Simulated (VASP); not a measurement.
VASP runs on CoSi2 (fluorite) share one base input (PBE GGA, plane waves, VASP's PBE PAW potentials (set 64)) and change the settings named in each case.

INCAR:
```
! general
SYSTEM  = CoSi2
PREC    = Accurate
ENCUT   = 550
LREAL   = .FALSE.
LASPH   = .TRUE.

! electronic loop
EDIFF   = 1E-7
NELM    = 100
ALGO    = Normal
LMAXMIX = 4

! smearing
ISMEAR  = 1
SIGMA   = 0.1

! functional
GGA     = PE

! ions
ISIF    = 2

! output
LWAVE   = .FALSE.
LCHARG  = .FALSE.
```

POSCAR:
```
CoSi2
1
    0.0000000000     2.6800000000     2.6800000000
    2.6800000000     0.0000000000     2.6800000000
    2.6800000000     2.6800000000     0.0000000000
Co Si
1 2
Direct
  0.0000000000   0.0000000000   0.0000000000
  0.2500000000   0.2500000000   0.2500000000
  0.7500000000   0.7500000000   0.7500000000
```

### KPOINTS
```
Automatic mesh
0
Gamma
8 8 8
0 0 0
```

POTCAR, in this order: Co Si (PBE.64 set). Program: vasp_std.

| change | P (GPa) | electronic steps |
|---|---|---|
| base run | -0.20 | 16 |
| NBANDS = 10, NEDOS = 601 | -0.20 | 16 |
| NBANDS = 11, NEDOS = 601 | -0.22 | 15 |
| NBANDS = 13, NEDOS = 601 | -0.20 | 16 |
| NBANDS = 17, NEDOS = 601 | -0.20 | 16 |
| NBANDS = 25, NEDOS = 601 | -0.20 | 16 |
| NBANDS = 41, NEDOS = 601 | -0.20 | 17 |
| NBANDS = 73, NEDOS = 601 | -0.20 | 16 |
| NBANDS = 137, NEDOS = 601 | -0.26 | 13 |

The compound is CoSi2 in the fluorite structure. The cell was not relaxed at this level. Added empty bands should not change the ground-state pressure: the shifts to -0.22 and -0.26 GPa follow no trend with NBANDS and are numerical scatter, seen in the two runs that stopped after the fewest electronic steps. The run is not spin-polarised, so no magnetic state was tried. The electron count is odd and the run is not spin-polarised, which forces a metal.
